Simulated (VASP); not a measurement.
Method: PBE GGA with D3 dispersion (zero damping), VASP's PBE PAW potentials (set 64) (plane waves; VASP).

The input files of a VASP run:

File KPOINTS:
```
Automatic mesh
0
Gamma
9 9 9
0 0 0
```

POSCAR:
```
Be2C
1
    0.0000000000     2.1485804366     2.1485804366
    2.1485804366     0.0000000000     2.1485804366
    2.1485804366     2.1485804366     0.0000000000
Be C
2 1
Direct
  0.2500000000   0.2500000000   0.2500000000
  0.7500000000   0.7500000000   0.7500000000
  0.0000000000   0.0000000000   0.0000000000
```

### INCAR
```
# general
SYSTEM  =  Be2C
PREC    =  Accurate
ENCUT   =  520   # plane-wave cut-off (eV)
LREAL   =  .FALSE.   # projection in real space or not
LASPH   =  .TRUE.   # aspherical one-centre terms

# electronic loop
EDIFF   =  1E-7
NELM    =  100   # most electronic steps
ALGO    =  Normal   # blocked Davidson

# smearing
ISMEAR  =  0
SIGMA   =  0.05

# functional
GGA     =  PE   # PBE
IVDW    =  11

# ions
ISIF    =  2   # forces and stress, cell fixed

# output
LWAVE   =  .FALSE.
LCHARG  =  .FALSE.
```

POTCAR, in this order: Be C (PBE.64 set). Program: vasp_std.

What VASP printed:

### OSZICAR
```
       N       E                     dE             d eps       ncg     rms          rms(c)
DAV:   1     0.719926536687E+01    0.71993E+01   -0.41303E+03   560   0.913E+02
DAV:   2    -0.180905899970E+02   -0.25290E+02   -0.23507E+02   888   0.127E+02
DAV:   3    -0.185773646887E+02   -0.48677E+00   -0.48677E+00   600   0.191E+01
DAV:   4    -0.185800280077E+02   -0.26633E-02   -0.26633E-02   944   0.155E+00
DAV:   5    -0.185800291313E+02   -0.11236E-05   -0.11237E-05   632   0.198E-02    0.542E+00
DAV:   6    -0.175182166800E+02    0.10618E+01   -0.41215E+00   568   0.115E+01    0.219E+00
DAV:   7    -0.174577555865E+02    0.60461E-01   -0.16987E-01   832   0.339E+00    0.128E+00
DAV:   8    -0.174482320444E+02    0.95235E-02   -0.10232E-02   576   0.152E+00    0.143E-01
DAV:   9    -0.174482739226E+02   -0.41878E-04   -0.57568E-05   912   0.740E-02    0.110E-01
DAV:  10    -0.174483147105E+02   -0.40788E-04   -0.12360E-04   640   0.994E-02    0.113E-02
DAV:  11    -0.174483113737E+02    0.33368E-05   -0.32353E-05   632   0.326E-02    0.267E-03
DAV:  12    -0.174483112452E+02    0.12848E-06   -0.10498E-06   648   0.942E-03    0.122E-03
DAV:  13    -0.174483112476E+02   -0.23560E-08   -0.61064E-08   392   0.216E-03
   1 F= -.18054569E+02 E0= -.18054569E+02  d E =-.885903E-13
```

**OUTCAR**
```
------------------------ aborting loop because EDIFF is reached ----------------------------------------
 Edisp (eV)   -0.60626
  FORCE on cell =-STRESS in cart. coord.  units (eV):
  Direction    XX          YY          ZZ          XY          YZ          ZX
  --------------------------------------------------------------------------------------
  Total       0.01319     0.01319     0.01319     0.00000    -0.00000     0.00000
  in kB       1.06506     1.06506     1.06506     0.00000    -0.00000     0.00000
  external pressure =        1.07 kB  Pullay stress =        0.00 kB
  volume of cell :       19.84
      direct lattice vectors                 reciprocal lattice vectors
     0.000000000  2.148580437  2.148580437    -0.232711790  0.232711790  0.232711790
     2.148580437  0.000000000  2.148580437     0.232711790 -0.232711790  0.232711790
     2.148580437  2.148580437  0.000000000     0.232711790  0.232711790 -0.232711790
  FREE ENERGIE OF THE ION-ELECTRON SYSTEM (eV)
  ---------------------------------------------------
  free  energy   TOTEN  =       -18.0545693318 eV

  energy  without entropy=      -18.0545693318  energy(sigma->0) =      -18.05456933
```
(Selected blocks of OUTCAR.)

The compound is Be2C in the antifluorite structure. It was relaxed first.
